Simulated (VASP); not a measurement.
Band gaps of CsCl (space group Pm-3m) from VASP (PAW), without and with spin-orbit coupling. Semilocal levels are at their own relaxed cell, hybrids and mBJ at PBE's; 0.00 means no gap at that level. Unless said otherwise, spin-orbit coupling is left out, though it shifts the bands of the heavy elements here.

The cell of the PBEsol run:

```cif
data_ClCs
_chemical_formula_sum 'Cs1 Cl1'
_space_group_name_H-M_alt 'P 1'
_space_group_IT_number 1
_cell_length_a 4.07239
_cell_length_b 4.07239
_cell_length_c 4.07239
_cell_angle_alpha 90.000
_cell_angle_beta 90.000
_cell_angle_gamma 90.000
loop_
_space_group_symop_operation_xyz
  'x, y, z'
loop_
_atom_site_label
_atom_site_type_symbol
_atom_site_fract_x
_atom_site_fract_y
_atom_site_fract_z
_atom_site_occupancy
Cs1 Cs 0.00000 0.00000 0.00000 1
Cl1 Cl 0.50000 0.50000 0.50000 1
```

```
level   gap without SOC (eV)  gap with SOC (eV)  shift (eV)
------  --------------------  -----------------  ----------
PBEsol                  5.21         (withheld)  (withheld)
```

### Question
What belongs in the gaps?

### Answer

- PBEsol, gap with SOC (eV): 5.14
- PBEsol, shift (eV): -0.07

Only levels that ran to the end are used. Left out are those held back, those with too coarse a band path, GW runs whose mesh misses a band edge, hybrids' fits of cells that aren't cubic and levels without matching references; a question may draw on a part of the rest.

The structure comes from a measured CsCl entry (Pm-3m) of the Crystallography Open Database, whose conditions weren't checked. It was relaxed first. Symmetry was kept, so distortions that lower it aren't found.
